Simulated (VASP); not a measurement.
Level of theory: LDA (Ceperley-Alder, Perdew-Zunger), VASP's LDA PAW potentials (set 64) (plane waves; VASP 6.6.1).

Input for VASP

**INCAR**
```
SYSTEM = VN
PREC = Accurate
ENCUT = 400
EDIFF = 1E-6
NELM = 100
ALGO = Normal
LREAL = .FALSE.
LASPH = .TRUE.
ISMEAR = -1
SIGMA = 0.1
LMAXMIX = 4
LWAVE = .FALSE.
LCHARG = .FALSE.
ISIF = 2
```

**POSCAR**
```
VN
1.0
  0.0000000000   2.0836620000   2.0836620000
  2.0836620000   0.0000000000   2.0836620000
  2.0836620000   2.0836620000   0.0000000000
V N
1 1
Cart
  0.0000000000   0.0000000000   0.0000000000
  2.0836620000   2.0836620000   2.0836620000
```

**KPOINTS**
```
Automatic mesh
0
Gamma
18 18 18
0 0 0
```

POTCAR, in this order: V_sv N (LDA.64 set). Program: vasp_std.

The run wrote:

### OSZICAR
```
       N       E                     dE             d eps       ncg     rms          rms(c)
DAV:   1     0.122156747611E+03    0.12216E+03   -0.86202E+03  5091   0.129E+03
DAV:   2    -0.204631677866E+02   -0.14262E+03   -0.13842E+03  5535   0.379E+02
DAV:   3    -0.266069289902E+02   -0.61438E+01   -0.60501E+01  5505   0.809E+01
DAV:   4    -0.266870293843E+02   -0.80100E-01   -0.79901E-01  5845   0.845E+00
DAV:   5    -0.266880634409E+02   -0.10341E-02   -0.10334E-02  5556   0.834E-01    0.284E+01
DAV:   6    -0.228322476982E+02    0.38558E+01   -0.33814E+01  6360   0.728E+01    0.106E+01
DAV:   7    -0.216086348109E+02    0.12236E+01   -0.97483E+00  6170   0.386E+01    0.925E+00
DAV:   8    -0.214484916353E+02    0.16014E+00   -0.99580E-01  5663   0.144E+01    0.153E+00
DAV:   9    -0.214168183599E+02    0.31673E-01   -0.83358E-02  5894   0.419E+00    0.373E-01
DAV:  10    -0.214156406008E+02    0.11778E-02   -0.62317E-03  5295   0.976E-01    0.336E-01
DAV:  11    -0.214152014766E+02    0.43912E-03   -0.24335E-03  5165   0.674E-01    0.143E-01
DAV:  12    -0.214151795310E+02    0.21946E-04   -0.36700E-04  5110   0.268E-01    0.418E-02
DAV:  13    -0.214151693159E+02    0.10215E-04   -0.32168E-05  5085   0.847E-02    0.717E-03
DAV:  14    -0.214151692019E+02    0.11397E-06   -0.11416E-06  3540   0.134E-02
   1 F= -.21415169E+02 E0= -.21386039E+02  d E =-.582595E-01
```

**OUTCAR**
```
------------------------ aborting loop because EDIFF is reached ----------------------------------------
  FORCE on cell =-STRESS in cart. coord.  units (eV):
  Direction    XX          YY          ZZ          XY          YZ          ZX
  --------------------------------------------------------------------------------------
  Total       -3.5459743     -3.5459743     -3.5459743     -0.0000000     -0.0000000      0.0000000
  in kB     -314.0034044   -314.0034044   -314.0034044     -0.0000000     -0.0000000      0.0000000
  external PRESSURE =    -314.0034044 kB  Pullay stress =       0.0000000 kB
  volume of cell :       18.09
      direct lattice vectors                 reciprocal lattice vectors
     0.000000000  2.083662000  2.083662000    -0.239962144  0.239962144  0.239962144
     2.083662000  0.000000000  2.083662000     0.239962144 -0.239962144  0.239962144
     2.083662000  2.083662000  0.000000000     0.239962144  0.239962144 -0.239962144
  FREE ENERGIE OF THE ION-ELECTRON SYSTEM (eV)
  ---------------------------------------------------
  free  energy   TOTEN  =       -21.4151692019 eV

  energy  without entropy=      -21.3569097056  energy(sigma->0) =      -21.38603945
```
(Selected blocks of OUTCAR.)

File OUTCAR:
```
 val. band max:       11.1964601726   @ k =  -0.3333   0.0556   0.0000

 cond. band min:      11.2068679626   @ k =   0.2778   0.2222   0.0556


 Fermi energy:        11.2029680695

 k-point     1 :       0.0000    0.0000    0.0000
  band No.  band energies     occupation
      1     -53.4096      2.00000
      2     -27.4861      2.00000
      3     -27.4861      2.00000
      4     -27.4861      2.00000
      5      -6.2595      2.00000
      6       9.0876      2.00000
      7       9.0876      2.00000
      8       9.0876      2.00000
      9       9.7503      2.00000
     10       9.7503      2.00000
     11       9.7503      2.00000
     12      10.7282      1.98281
     13      10.7282      1.98281

 k-point     2 :       0.0556    0.0000    0.0000
  band No.  band energies     occupation
      1     -53.4076      2.00000
      2     -27.5002      2.00000
      3     -27.4874      2.00000
      4     -27.4874      2.00000
      5      -6.1981      2.00000
      6       8.6036      2.00000
      7       8.7001      2.00000
      8       8.7001      2.00000
      9       9.8598      2.00000
     10       9.8598      2.00000
     11      10.0599      1.99998
     12      11.0978      1.48227
     13      11.0978      1.48226

 k-point     3 :       0.1111    0.0000    0.0000
  band No.  band energies     occupation
      1     -53.4017      2.00000
      2     -27.5402      2.00000
      3     -27.4911      2.00000
      4     -27.4911      2.00000
      5      -6.0177      2.00000
      6       7.7570      2.00000
      7       8.0380      2.00000
      8       8.0380      2.00000
      9      10.0359      1.99998
     10      10.0359      1.99998
     11      10.4386      1.99904
     12      11.8518      0.00304
     13      11.8518      0.00304

 k-point     4 :       0.1667    0.0000    0.0000
  band No.  band energies     occupation
      1     -53.3926      2.00000
      2     -27.6011      2.00000
      3     -27.4969      2.00000
...
```

At this cut-off the stress carries a Pulay error, which pulls relaxed volumes low.

The structure is a typed VN crystal (Fm-3m). The cell was not relaxed at this level. The run is not spin-polarised, so no magnetic state was tried. VASP warned that the highest band is occupied, so more bands are needed.
